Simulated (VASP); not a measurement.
Data:

```
CELL_PARAMETERS angstrom
      3.79224     0.00000     0.00000
      0.00000     3.79224     0.00000
      0.00000     0.00000     3.79224
ATOMIC_POSITIONS crystal
  N  0.00000 0.00000 0.00000
  Cu 0.50000 0.00000 0.00000
  Cu 0.00000 0.00000 0.50000
  Cu 0.00000 0.50000 0.00000
```

All values below come from r2SCAN meta-GGA, VASP's PBE PAW potentials (set 64) (plane waves; VASP 6.6.1). Settings: 520 eV cut-off, 5×5×5 Γ-centred mesh, Gaussian smearing of 0.050 eV, potentials N Cu.

Problem. Estimate the energy per atom (σ→0).

Solution. 
```json
{
 "energy per atom (σ→0)": "-982.6 kJ/mol-atom"
}
```

The structure was generated: Cu3N was put into the ReO3 type (Pm-3m), which need not be its known phase. It was relaxed first, which changed the volume by +23 %. The start is the result of an earlier pass.
